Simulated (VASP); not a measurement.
Computed with PBE GGA, VASP's PBE PAW potentials (set 64) (plane waves; VASP).

VASP ran on this input.

File POSCAR:
```
AgCl
1
    0.0000000000     2.7985296693     2.7985296693
    2.7985296693     0.0000000000     2.7985296693
    2.7985296693     2.7985296693     0.0000000000
Ag Cl
1 1
Direct
  0.0044666312  -0.0044666312  -0.0044666312
  0.5000000000   0.5000000000   0.5000000000
```

INCAR:
```
# general
SYSTEM  = AgCl
PREC    = Accurate
ENCUT   = 480   # plane-wave cut-off (eV)
LREAL   = F
LASPH   = T

# electronic loop
EDIFF   = 1E-7   # SCF stop (eV)
NELM    = 100   # most electronic steps
ALGO    = Normal   # blocked Davidson
LMAXMIX = 4

# smearing
ISMEAR  = 0
SIGMA   = 0.05   # width (eV)

# functional
GGA     = PE   # PBE

# ions
ISIF    = 2   # forces and stress, cell fixed

# output
LWAVE   = F
LCHARG  = F
```

KPOINTS:
```
Automatic mesh
0
Gamma
8 8 8
0 0 0
```

POTCAR, in this order: Ag Cl (PBE.64 set). Program: vasp_std.

The resulting files:

File OSZICAR:
```
       N       E                     dE             d eps       ncg     rms          rms(c)
DAV:   1     0.972138901402E+02    0.97214E+02   -0.85095E+03  1598   0.117E+03
DAV:   2    -0.146766249553E+01   -0.98682E+02   -0.92383E+02  1847   0.245E+02
DAV:   3    -0.555462908776E+01   -0.40870E+01   -0.40757E+01  1759   0.529E+01
DAV:   4    -0.558918280016E+01   -0.34554E-01   -0.34549E-01  1749   0.544E+00
DAV:   5    -0.558968412202E+01   -0.50132E-03   -0.50132E-03  1759   0.665E-01    0.594E+00
DAV:   6    -0.540501953290E+01    0.18466E+00   -0.33578E-01  1651   0.790E+00    0.391E+00
DAV:   7    -0.540124334874E+01    0.37762E-02   -0.10366E-01  1549   0.259E+00    0.195E+00
DAV:   8    -0.540061190437E+01    0.63144E-03   -0.57491E-03  1604   0.947E-01    0.295E-01
DAV:   9    -0.540066693312E+01   -0.55029E-04   -0.71539E-04  1689   0.402E-01    0.466E-02
DAV:  10    -0.540073727801E+01   -0.70345E-04   -0.11809E-04  1574   0.108E-01    0.277E-02
DAV:  11    -0.540074399072E+01   -0.67127E-05   -0.66196E-06  1664   0.233E-02    0.467E-03
DAV:  12    -0.540074404258E+01   -0.51856E-07   -0.31567E-07  1791   0.750E-03
   1 F= -.54007440E+01 E0= -.54007440E+01  d E =-.541529E-13
```

### OUTCAR
```
------------------------ aborting loop because EDIFF is reached ----------------------------------------
  FORCE on cell =-STRESS in cart. coord.  units (eV):
  Direction    XX          YY          ZZ          XY          YZ          ZX
  --------------------------------------------------------------------------------------
  Total        0.0652800      0.0586049      0.0586049      0.0000000     -0.0000000      0.0000000
  in kB        2.3860017      2.1420248      2.1420248      0.0000000     -0.0000000      0.0000000
  external PRESSURE =       2.2233505 kB  Pullay stress =       0.0000000 kB
  volume of cell :       43.83
      direct lattice vectors                 reciprocal lattice vectors
     0.000000000  2.798529669  2.798529669    -0.178665249  0.178665249  0.178665249
     2.798529669  0.000000000  2.798529669     0.178665249 -0.178665249  0.178665249
     2.798529669  2.798529669  0.000000000     0.178665249  0.178665249 -0.178665249
 POSITION                                       TOTAL-FORCE (eV/Angst)
 -----------------------------------------------------------------------------------
      5.57206      2.79853      2.79853         0.022051      0.000000      0.000000
      2.79853      2.79853      2.79853        -0.022051      0.000000      0.000000
 -----------------------------------------------------------------------------------
    total drift:                                0.000057     -0.000000     -0.000000
  FREE ENERGIE OF THE ION-ELECTRON SYSTEM (eV)
  ---------------------------------------------------
  free  energy   TOTEN  =        -5.4007440426 eV

  energy  without entropy=       -5.4007440426  energy(sigma->0) =       -5.40074404
```
(Selected blocks of OUTCAR.)

The compound is AgCl in the rock salt structure. This cell was strained or had an atom moved on purpose.
